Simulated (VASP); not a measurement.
# Ag₂S (space group Fm-3m): computed properties

The numbers are results of LDA (Ceperley-Alder, Perdew-Zunger), VASP's LDA PAW potentials (set 64) (plane waves; VASP), not measurements.

| Property | Value |
|---|---|
| space group | Fm-3m (225) |
| cell | a = b = c = 6.0094 Å, α = β = γ = 90.00° |
| volume per atom | 18.08 Å^3/atom |
| band gap (over mesh and band path) | none (metal, semimetal or under 0.01 eV) |
| band gap with spin-orbit coupling | 0.03 eV |
| density | 7.58 g/cm³ |

```xyz
3
Lattice="0.0000 3.0047 3.0047 3.0047 0.0000 3.0047 3.0047 3.0047 0.0000" Properties=species:S:1:pos:R:3 pbc="T T T"
Ag     4.5070     4.5070     4.5070
Ag     1.5023     1.5023     1.5023
S      0.0000     0.0000     0.0000
```

The structure comes from a computed database's Ag2S entry (Fm-3m); how it stands against other phases isn't given here. It was relaxed first, which changed the volume by -11 %. Symmetry was kept, so distortions that lower it aren't found.
